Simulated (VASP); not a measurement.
Input of a VASP 6.6.1 run:

File INCAR:

```
PREC = Accurate ; ENCUT = 520
EDIFF = 1E-6 ; ISMEAR = -1
SIGMA = 0.1 ; LREAL = Auto
LASPH = True ; NELM = 100
ALGO = Fast ; ISIF = 2
LWAVE = False ; LCHARG = False
GGA = PE ; NBANDS = 70
```

File KPOINTS:

```
Automatic mesh
0
Gamma
  2 4 2
  0 0.5 0
```

The input POSCAR:

```
CuCSeBr
1.0
    9.2877550000      0.1459710000     -0.1706040000
    0.0617020000      4.2519910000     -0.0762750000
   -0.1548000000     -0.1637300000      8.6403650000
Br Cu Se C
4 4 4 4
Direct
    0.2745110000      0.9993660000      0.4287110000
    0.7358990000      0.0068570000      0.5492840000
    0.2398400000      0.0498780000      0.0155780000
    0.7584470000      0.0318190000      0.9834050000
    0.1062150000      0.0008180000      0.2037010000
    0.4081410000      0.9450570000      0.2152530000
    0.5961170000      0.0197060000      0.7888380000
    0.9200930000      0.9620130000      0.7787350000
    0.9835100000      0.4643920000      0.7378150000
    0.4950670000      0.4943540000      0.7791230000
    0.5013310000      0.4864090000      0.2326900000
    0.9882340000      0.4543840000      0.1928550000
    0.2360480000      0.4944320000      0.7746030000
    0.7524310000      0.5375430000      0.2067360000
    0.0200840000      0.4656470000      0.4852240000
    0.5020310000      0.4593400000      0.5225970000
```

Potentials or basis: VASP PAW PBE potentials, release 64 (Br, Cu, Se, C).

Run with:

```console
$ cat potpaw_PBE.64/Br/POTCAR potpaw_PBE.64/Cu/POTCAR potpaw_PBE.64/Se/POTCAR potpaw_PBE.64/C/POTCAR > POTCAR
$ mpirun -np 1 vasp_std > vasp.out
```

Problem. Predict the band gap on the k mesh.

Solution. None (metal or under the smearing width).

Problem. What does it give for the pressure?

Solution. 2.7 GPa.

Problem. What does it give for the largest force?

Solution. 4.263 eV/Å.

Stress tensor (GPa, compression positive):
```
 0.97 -2.13 -0.63
-2.13  5.01 -0.22
-0.63 -0.22  2.06
```

Caveat: the k mesh is coarse (spacing up to 0.37 Å⁻¹), so the values aren't converged; the run has no spin polarisation; semilocal functionals often make such compounds metallic where correlation or magnetic order opens a gap, which also shifts bond lengths; forces of over 1 eV/Å show positions far from the minimum, so gaps and moduli don't describe the material at rest. With open d or f shells a metallic result of PBE can be an artefact of self-interaction; +U or a hybrid may open a gap.

The PBE single point behind this (16 atoms in its input) took 4.7 min of wall time on one MPI rank of Intel Xeon Platinum 8488C (Sapphire Rapids). The host was shared with other jobs.
